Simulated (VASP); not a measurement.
Output of a VASP run:

OSZICAR:
```
       N       E                     dE             d eps       ncg     rms          rms(c)
DAV:   1     0.530752825685E+03    0.53075E+03   -0.26137E+04  1272   0.108E+03
DAV:   2    -0.160562080658E+02   -0.54681E+03   -0.52338E+03  1120   0.366E+02
DAV:   3    -0.493548725555E+02   -0.33299E+02   -0.32224E+02  1228   0.105E+02
DAV:   4    -0.501339945154E+02   -0.77912E+00   -0.77628E+00  1168   0.153E+01
DAV:   5    -0.501490304158E+02   -0.15036E-01   -0.15035E-01  1201   0.240E+00    0.208E+01
DAV:   6    -0.507448766101E+02   -0.59585E+00   -0.36947E+01  1138   0.470E+01    0.295E+01
DAV:   7    -0.523914241862E+02   -0.16465E+01   -0.42335E+01  1204   0.491E+01    0.367E+01
DAV:   8    -0.469930133115E+02    0.53984E+01   -0.17568E+01  1268   0.272E+01    0.744E+00
DAV:   9    -0.471931003528E+02   -0.20009E+00   -0.10216E+00  1143   0.595E+00    0.373E+00
DAV:  10    -0.472442148313E+02   -0.51114E-01   -0.15212E-01  1185   0.289E+00    0.212E+00
DAV:  11    -0.472573137847E+02   -0.13099E-01   -0.45109E-02  1204   0.134E+00    0.103E+00
DAV:  12    -0.472573999562E+02   -0.86171E-04   -0.92377E-03  1177   0.609E-01    0.495E-01
DAV:  13    -0.472577771987E+02   -0.37724E-03   -0.19954E-03  1159   0.315E-01    0.186E-01
DAV:  14    -0.472576721947E+02    0.10500E-03   -0.33801E-04  1296   0.147E-01    0.914E-02
DAV:  15    -0.472577174036E+02   -0.45209E-04   -0.78697E-05  1169   0.628E-02    0.542E-02
DAV:  16    -0.472577422088E+02   -0.24805E-04   -0.30278E-05  1262   0.431E-02    0.369E-02
DAV:  17    -0.472577487375E+02   -0.65286E-05   -0.10868E-05  1169   0.200E-02    0.201E-02
DAV:  18    -0.472577497038E+02   -0.96635E-06   -0.99326E-06  1163   0.225E-02
   1 F= -.47257750E+02 E0= -.47236134E+02  d E =-.432315E-01  mag=    11.2707
```

### OUTCAR
```
------------------------ aborting loop because EDIFF is reached ----------------------------------------
  FORCE on cell =-STRESS in cart. coord.  units (eV):
  Direction    XX          YY          ZZ          XY          YZ          ZX
  --------------------------------------------------------------------------------------
  Total      -11.4188804    -11.4188804    -11.1278580      0.0000000      0.0000000     -0.0000000
  in kB     -167.7777948   -167.7777948   -163.5017970      0.0000000      0.0000000     -0.0000000
  external PRESSURE =    -166.3524622 kB  Pullay stress =       0.0000000 kB
  volume of cell :      109.04
      direct lattice vectors                 reciprocal lattice vectors
     4.078000000  0.000000000  0.000000000     0.245218244  0.000000000  0.000000000
     0.000000000  4.078000000  0.000000000     0.000000000  0.245218244  0.000000000
     0.000000000  0.000000000  6.557000000     0.000000000  0.000000000  0.152508769
 POSITION                                       TOTAL-FORCE (eV/Angst)
 -----------------------------------------------------------------------------------
      0.00000      0.00000      0.00000        -0.000000     -0.000000      0.000000
      2.03900      2.03900      0.00000        -0.000000      0.000000      0.000000
      2.03900      0.00000      1.89956        -0.000000     -0.000000     -0.415148
      0.00000      2.03900      4.65744         0.000000      0.000000      0.415148
      2.03900      0.00000      4.72563        -0.000000     -0.000000      0.461368
      0.00000      2.03900      1.83137         0.000000     -0.000000     -0.461368
 -----------------------------------------------------------------------------------
    total drift:                                0.000000     -0.000000      0.000000
  FREE ENERGIE OF THE ION-ELECTRON SYSTEM (eV)
  ---------------------------------------------------
  free  energy   TOTEN  =       -47.2577497038 eV

  energy  without entropy=      -47.2145181539  energy(sigma->0) =      -47.23613393

 total charge

# of ion       s       p       d       tot
------------------------------------------
    1        0.274   6.242   5.125  11.641
    2        0.274   6.242   5.125  11.641
    3        0.278   6.176   5.076  11.530
    4        0.278   6.176   5.076  11.530
    5        1.112   1.295   0.067   2.475
    6        1.112   1.295   0.067   2.475
--------------------------------------------------
tot          3.329  27.428  20.536  51.293

 magnetization (x)

# of ion       s       p       d       tot
------------------------------------------
    1       -0.000  -0.005   2.321   2.316
    2       -0.000  -0.005   2.321   2.316
    3        0.012   0.011   3.230   3.253
    4        0.012   0.011   3.230   3.253
    5        0.001  -0.102   0.006  -0.095
    6        0.001  -0.102   0.006  -0.095
--------------------------------------------------
tot          0.026  -0.193  11.114  10.947
```
(Selected blocks of OUTCAR.)

### POSCAR
```
Mn2Sb
1
    4.0780000000     0.0000000000     0.0000000000
    0.0000000000     4.0780000000     0.0000000000
    0.0000000000     0.0000000000     6.5570000000
Mn Sb
4 2
Direct
  0.0000000000   0.0000000000   0.0000000000
  0.5000000000   0.5000000000   0.0000000000
  0.5000000000   0.0000000000   0.2897000000
  0.0000000000   0.5000000000   0.7103000000
  0.5000000000   0.0000000000   0.7207000000
  0.0000000000   0.5000000000   0.2793000000
```

**Question.** Write an INCAR and KPOINTS that could have produced this output.

**Answer.** One answer among several that fit: the input of the run itself, LDA (Ceperley-Alder, Perdew-Zunger), plane waves, VASP's LDA PAW potentials (set 64).

### KPOINTS
```
Regular mesh
0
gamma
3 3 2
0 0 0
```

### INCAR
```
SYSTEM = Mn2Sb
PREC = Accurate
ENCUT = 300
EDIFF = 1E-6
NELM = 100
ALGO = Normal
LREAL = .FALSE.
LASPH = .TRUE.
ISMEAR = 0
SIGMA = 0.1
LMAXMIX = 4
LWAVE = .FALSE.
LCHARG = .FALSE.
ISIF = 2
ISPIN = 2
MAGMOM = 4.0 4.0 4.0 4.0 0.0 0.0
LORBIT = 11
```

POTCAR, in this order: Mn_pv Sb (LDA.64 set). Program: vasp_std.

At this cut-off the stress carries a Pulay error, which pulls relaxed volumes low. The moments were started parallel, and other spin orders were not tried in this run.

The structure comes from a measured Mn2Sb entry (P4/nmm) of the Crystallography Open Database, whose conditions weren't checked. The cell was not relaxed at this level. The k-mesh is coarse (spacing up to 0.51 per Å, 2π included), so the numbers may not be converged in it. The run is one of a series of settings (GGA removed, POTCAR Mn_pv Sb (LDA.64 set) against the base run), some of them coarse on purpose.
